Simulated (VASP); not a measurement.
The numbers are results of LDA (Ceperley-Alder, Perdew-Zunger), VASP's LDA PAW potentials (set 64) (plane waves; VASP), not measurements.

A VASP calculation is set up with these files.

### INCAR
```
SYSTEM = Ru
PREC = Accurate
ENCUT = 400
EDIFF = 1E-7
NELM = 100
ALGO = Normal
LREAL = .FALSE.
LASPH = .TRUE.
ISMEAR = 0
SIGMA = 0.05
LMAXMIX = 4
LWAVE = .FALSE.
LCHARG = .FALSE.
LORBIT = 11
ICHARG = 11
```

**KPOINTS**
```
k-points along high-symmetry lines
10
Line-mode
Reciprocal
  0.000000   0.000000   0.000000 ! GAMMA
 -0.000000   0.500000   0.000000 ! M

 -0.000000   0.500000   0.000000 ! M
 -0.333333   0.666667   0.000000 ! K

 -0.333333   0.666667   0.000000 ! K
  0.000000   0.000000   0.000000 ! GAMMA

  0.000000   0.000000   0.000000 ! GAMMA
  0.000000   0.000000   0.500000 ! A

  0.000000   0.000000   0.500000 ! A
 -0.000000   0.500000   0.500000 ! L

 -0.000000   0.500000   0.500000 ! L
 -0.333333   0.666667   0.500000 ! H

 -0.333333   0.666667   0.500000 ! H
  0.000000   0.000000   0.500000 ! A

 -0.000000   0.500000   0.500000 ! L
 -0.000000   0.500000   0.000000 ! M

 -0.333333   0.666667   0.500000 ! H
 -0.333333   0.666667   0.000000 ! K
```

**POSCAR**
```
Ru
8.4416880
  0.1585295611  -0.2745812721   0.0000000000
  0.1585295611   0.2745812721   0.0000000000
  0.0000000000   0.0000000000   0.5000000208
Ru
2
Direct
  0.3333330000   0.6666670000   0.2500000000
  0.6666670000   0.3333330000   0.7500000000
```

POTCAR, in this order: Ru_pv (LDA.64 set). Program: vasp_std. Read from the step before: CHGCAR.

Output

File OUTCAR:
```
 ion  position               nearest neighbor table
   1  0.333  0.667  0.250-   2 2.62   2 2.62   2 2.62   2 2.62   2 2.62   2 2.62
   2  0.667  0.333  0.750-   1 2.62   1 2.62   1 2.62   1 2.62   1 2.62   1 2.62
  LATTYP: Found a hexagonal cell.
 ALAT       =     2.6765143170
 C/A-ratio  =     1.5769929376
 Subroutine PRICEL returns:
 Original cell was already a primitive cell.
 Subroutine GETGRP returns: Found 24 space group operations
The static configuration has the point symmetry D_3d.
 The point group associated with its full space group is D_6h.
The dynamic configuration has the point symmetry D_3d.
 Subroutine INISYM returns: Found 24 space group operations
   k-points           NKPTS =     90   k-points in BZ     NKDIM =     90   number of bands    NBANDS=     18
   number of dos      NEDOS =    301   number of ions     NIONS =      2
   total plane-waves  NPLWV =   9072
   dimension x,y,z NGX =    18 NGY =   18 NGZ =   28
   dimension x,y,z NGXF=    36 NGYF=   36 NGZF=   56
   ions per type =               2
   PREC   = accura    normal or accurate (medium, high low for compatibility)
   ISTART =      0    job   : 0-new  1-cont  2-samecut
   ICHARG =     11    charge: 1-file 2-atom 10-const
   ISPIN  =      1    spin polarized calculation?
   LNONCOLLINEAR =      F non collinear calculations
   LSORBIT =      F    spin-orbit coupling
   INIWAV =      1    electr: 0-lowe 1-rand  2-diag
   ENCUT  =  400.0 eV  29.40 Ry    5.42 a.u.   4.36  4.36  6.88*2*pi/ulx,y,z
   NELM   =    100;   NELMIN=  2; NELMDL= -5     # of ELM steps
   EDIFF  = 0.1E-06   stopping-criterion for ELM
   LREAL  =      F    real-space projection
   NLSPLINE    = F    spline interpolate recip. space projectors
   LMAXMIX     =    4 max onsite mixed and CHGCAR
   VOSKOWN=      0    Vosko Wilk Nusair interpolation
   EDIFFG = 0.1E-05   stopping-criterion for IOM
   NSW    =      0    number of steps for IOM
   NBLOCK =      1;   KBLOCK =      1    inner block; outer block
   IBRION =     -1    ionic relax: 0-MD 1-quasi-New 2-CG
   NFREE  =      0    steps in history (QN), initial steepest desc. (CG)
   ISIF   =      2    stress and relaxation
   ISYM   =      2    0-nonsym 1-usesym 2-fastsym
   TEIN   =    0.0    initial temperature
   TEBEG  =    0.0;   TEEND  =   0.0 temperature during run
   SMASS  =  -3.00    Nose mass-parameter (am)
   PSTRESS=    0.0 pullay stress
   NELECT =      28.0000    total number of electrons
   EFERMI =   0.00;   METHOD = LEGACY
   ISMEAR =     0;   SIGMA  =   0.05  broadening in eV -4-tet -1-fermi 0-gaus
   IALGO  =     38    algorithm
   LDIAG  =      T    sub-space diagonalisation (order eigenvalues)
   IMIX   =      4    mixing-type and parameters
     AMIX     =   0.40;   BMIX     =  1.00
     AMIX_MAG =   1.60;   BMIX_MAG =  1.00
     AMIN     =   0.10
   GGA     = CA    functional components
   VOSKOWN =     0    Vosko Wilk Nusair interpolation
   LHFCALC =     F    Hartree Fock is set to
   LHFONE  =     F    Hartree Fock one center treatment
   AEXX    =    0.0000 exact exchange contribution
   IVDW    =     0    specifies the selected vdW correction
   LEPSILON=     F    determine dielectric tensor
   LRPA    =     F    only Hartree local field effects (RPA)
  energy-cutoff  :      400.00
  volume of cell :       26.19
      direct lattice vectors                 reciprocal lattice vectors
     1.338257094 -2.317929430  0.000000000     0.373620287 -0.215709760  0.000000000
     1.338257094  2.317929430  0.000000000     0.373620287  0.215709760  0.000000000
     0.000000000  0.000000000  4.220844175     0.000000000  0.000000000  0.236919431
 k-point     1 :   0.0000 0.0000 0.0000  plane waves:     487
 k-point     2 :   0.0000 0.0556 0.0000  plane waves:     479
 k-point     3 :   0.0000 0.1111 0.0000  plane waves:     485
 k-point     4 :   0.0000 0.1667 0.0000  plane waves:     475
 k-point     5 :   0.0000 0.2222 0.0000  plane waves:     470
 k-point     6 :   0.0000 0.2778 0.0000  plane waves:     470
 k-point     7 :   0.0000 0.3333 0.0000  plane waves:     470
 k-point     8 :   0.0000 0.3889 0.0000  plane waves:     474
...
```

**OSZICAR**
```
       N       E                     dE             d eps       ncg     rms          rms(c)
DAV:   1     0.245008079040E+03    0.24501E+03   -0.16061E+04  3264   0.145E+03
DAV:   2    -0.159750815003E+02   -0.26098E+03   -0.25527E+03  3470   0.449E+02
DAV:   3    -0.215096421749E+02   -0.55346E+01   -0.52843E+01  3438   0.695E+01
DAV:   4    -0.215858803954E+02   -0.76238E-01   -0.75886E-01  4420   0.666E+00
DAV:   5    -0.215868928845E+02   -0.10125E-02   -0.10119E-02  3680   0.623E-01
DAV:   6    -0.215869186556E+02   -0.25771E-04   -0.25770E-04  4680   0.705E-02
DAV:   7    -0.215869188350E+02   -0.17941E-06   -0.17932E-06  3206   0.502E-03
DAV:   8    -0.215869188353E+02   -0.34561E-09   -0.13549E-08  2072   0.452E-04
   1 F= -.21586919E+02 E0= -.21585618E+02  d E =-.260097E-02
```

OUTCAR:
```
 val. band max:       13.7974622965   @ k =  -0.0370   0.5185   0.5000

 cond. band min:      13.8468761496   @ k =   0.0000   0.5000   0.5000



 k-point     1 :       0.0000    0.0000    0.0000
  band No.  band energies     occupation
      1     -30.2429      2.00000
      2     -29.1775      2.00000
      3     -29.1774      2.00000
      4     -28.9807      2.00000
      5     -28.9807      2.00000
      6     -28.9244      2.00000
      7       5.1298      2.00000
      8       6.8406      2.00000
      9      10.6033      2.00000
     10      10.6033      2.00000
     11      10.8313      2.00000
     12      11.3390      2.00000
     13      11.3390      2.00000
     14      11.8713      2.00000
     15      11.8713      2.00000
     16      14.6320      0.00000
     17      14.6320      0.00000
     18      14.7567      0.00000

 k-point     2 :       0.0000    0.0556    0.0000
  band No.  band energies     occupation
      1     -30.2308      2.00000
      2     -29.2026      2.00000
      3     -29.1856      2.00000
      4     -29.0077      2.00000
      5     -28.9840      2.00000
      6     -28.9303      2.00000
      7       5.2495      2.00000
      8       6.9331      2.00000
      9      10.3532      2.00000
     10      10.7013      2.00000
     11      11.0514      2.00000
     12      11.2851      2.00000
     13      11.4295      2.00000
     14      11.7533      2.00000
     15      11.7948      2.00000
     16      13.5325      2.00000
     17      14.6815      0.00000
     18      16.0156      0.00000

 k-point     3 :       0.0000    0.1111    0.0000
  band No.  band energies     occupation
      1     -30.1955      2.00000
      2     -29.2772      2.00000
      3     -29.2105      2.00000
      4     -29.0844      2.00000
      5     -28.9942      2.00000
      6     -28.9475      2.00000
      7       5.5949      2.00000
      8       7.1862      2.00000
      9       9.9855      2.00000
     10      10.9906      2.00000
...
```

The density is held fixed in this step, so its total energy and stress have no physical meaning.

The crystal is Ru in the hcp structure. It was relaxed first. It is a metal: the "val. band max" and "cond. band min" in the log are only the highest filled and lowest empty states among the k-points sampled, and the space between them is no band gap.
